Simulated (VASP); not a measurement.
VASP 6.6.1 run: SnI₂

INCAR

```
PREC = Accurate
ISMEAR = -1
SIGMA = 0.02
LASPH = .TRUE.
EDIFF = 1E-6
NSW = 0
NBANDS = 38
IBRION = -1
GGA = PE
LREAL = .FALSE.
NELM = 66
LWAVE = .FALSE.
ENCUT = 520
NELECT = 28.5
ISIF = 2
LCHARG = .FALSE.
```

KPOINTS

```
KPOINTS created by Atomic Simulation Environment
0
Gamma
6 6 6
0 0 0
```

POSCAR

```
Sn I
 1.0000000000000000
     0.0000000000000000    3.9926904464000001    3.9926904464000001
     3.9926904464000001    0.0000000000000000    3.9926904464000001
     3.9926904464000001    3.9926904464000001    0.0000000000000000
 Sn  I
   1   2
Cartesian
  0.0000000000000000  0.0000000000000000  0.0000000000000000
  1.9963452232000001  1.9963452232000001  1.9963452232000001
  5.9890356695999998  5.9890356695999998  5.9890356695999998
```

The recommended PBE PAW datasets give the neutral cell 28 valence electrons.

Command

```
mpirun -np 1 vasp_std
```

Q: How does this run end, and what does it give?

A: It converged. Results: pressure 4.9 GPa.

OSZICAR

```
N       E                     dE             d eps       ncg     rms          rms(c)
DAV:   1     0.238298135814E+03    0.23830E+03   -0.10797E+04  1300   0.718E+02
DAV:   2     0.281458079864E+02   -0.21015E+03   -0.19222E+03  1278   0.261E+02
DAV:   3    -0.452918490101E+01   -0.32675E+02   -0.31994E+02  1470   0.779E+01
DAV:   4    -0.595538931079E+01   -0.14262E+01   -0.14235E+01  1504   0.173E+01
DAV:   5    -0.600198333149E+01   -0.46594E-01   -0.46590E-01  1714   0.314E+00    0.459E+00
DAV:   6    -0.575884549378E+01    0.24314E+00   -0.37806E-01  1484   0.191E+00    0.284E+00
DAV:   7    -0.575241895721E+01    0.64265E-02   -0.12624E-01  1518   0.844E-01    0.123E+00
DAV:   8    -0.575505805265E+01   -0.26391E-02   -0.12047E-02  1436   0.509E-01    0.220E-01
DAV:   9    -0.575561102796E+01   -0.55298E-03   -0.85291E-04  1466   0.119E-01    0.595E-02
DAV:  10    -0.575580592443E+01   -0.19490E-03   -0.15567E-04  1398   0.409E-02    0.385E-02
DAV:  11    -0.575597260653E+01   -0.16668E-03   -0.16230E-04  1356   0.387E-02    0.184E-02
DAV:  12    -0.575597620804E+01   -0.36015E-05   -0.57509E-06  1518   0.784E-03    0.124E-02
DAV:  13    -0.575598198529E+01   -0.57773E-05   -0.95807E-06  1348   0.731E-03    0.496E-03
DAV:  14    -0.575598214501E+01   -0.15972E-06   -0.15154E-07  1190   0.216E-03
   1 F= -.57559821E+01 E0= -.57547081E+01  d E =-.254801E-02
```

The cell is charged and sits in a uniform background.

On sound settings PBE gives a gap of 1.51 eV on its mesh and a pressure of -1.1 GPa for the intended cell.

The VASP run behind this (3 atoms in its input) took 66 s on one MPI rank of Intel Xeon Platinum 8488C. The host was shared with other jobs, which can slow a run.
